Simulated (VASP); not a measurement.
Here is the system:

```
Zr
1.0
    3.24573     0.00000     0.00000
   -1.62287     2.81089     0.00000
    0.00000     0.00000    25.33931
Zr
4
Direct
  0.66667   0.33333   0.44911
  0.33333   0.66667   0.34733
  0.66667   0.33333   0.65267
  0.33333   0.66667   0.55089
```

Computed with r2SCAN meta-GGA, VASP's PBE PAW potentials (set 64) (plane waves; VASP 6.6.1). Settings: PREC = Normal, EDIFF = 1E-5, 400 eV cut-off, 10×10×1 Γ-centred mesh, first-order Methfessel-Paxton smearing of 0.10 eV, potentials Zr_sv.

Problem. The ions are relaxed. Give the cell that the relaxation ends in.

Solution. 
```
Zr
1.0
    3.24573     0.00000     0.00000
   -1.62287     2.81089     0.00000
    0.00000     0.00000    25.33931
Zr
4
Direct
  0.66667   0.33333   0.44679
  0.33333   0.66667   0.35195
  0.66667   0.33333   0.64805
  0.33333   0.66667   0.55321
```

Problem. How much energy does the relaxation gain?

Solution. The energy (σ→0) changes by -20.3 meV/atom, in 11 ionic steps.

```json
[
 {"step": "1", "E(σ→0) (eV)": "-88.9023", "max force (eV/Å)": "0.760", "pressure (GPa)": "-1.22", "volume (Å³)": "231.18"},
 {"step": "2", "E(σ→0) (eV)": "-88.9297", "max force (eV/Å)": "0.463", "pressure (GPa)": "-1.41", "volume (Å³)": "231.18"},
 {"step": "3", "E(σ→0) (eV)": "-88.9675", "max force (eV/Å)": "0.320", "pressure (GPa)": "-0.45", "volume (Å³)": "231.18"},
 {"step": "4", "E(σ→0) (eV)": "-88.9754", "max force (eV/Å)": "0.136", "pressure (GPa)": "-0.89", "volume (Å³)": "231.18"},
 {"step": "5", "E(σ→0) (eV)": "-88.9756", "max force (eV/Å)": "0.111", "pressure (GPa)": "-0.84", "volume (Å³)": "231.18"},
 {"step": "6", "E(σ→0) (eV)": "-88.9777", "max force (eV/Å)": "0.089", "pressure (GPa)": "-0.78", "volume (Å³)": "231.18"},
 {"step": "7", "E(σ→0) (eV)": "-88.9807", "max force (eV/Å)": "0.063", "pressure (GPa)": "-0.67", "volume (Å³)": "231.18"},
 {"step": "8", "E(σ→0) (eV)": "-88.9813", "max force (eV/Å)": "0.105", "pressure (GPa)": "-0.21", "volume (Å³)": "231.18"},
 {"step": "9", "E(σ→0) (eV)": "-88.9832", "max force (eV/Å)": "0.068", "pressure (GPa)": "-0.43", "volume (Å³)": "231.18"},
 {"step": "10", "E(σ→0) (eV)": "-88.9835", "max force (eV/Å)": "0.036", "pressure (GPa)": "-0.48", "volume (Å³)": "231.18"},
 {"step": "11", "E(σ→0) (eV)": "-88.9835", "max force (eV/Å)": "0.004", "pressure (GPa)": "-0.45", "volume (Å³)": "231.18"}
]
```

The cell is a thin slab with vacuum, built from Zr (hcp): (001) face.
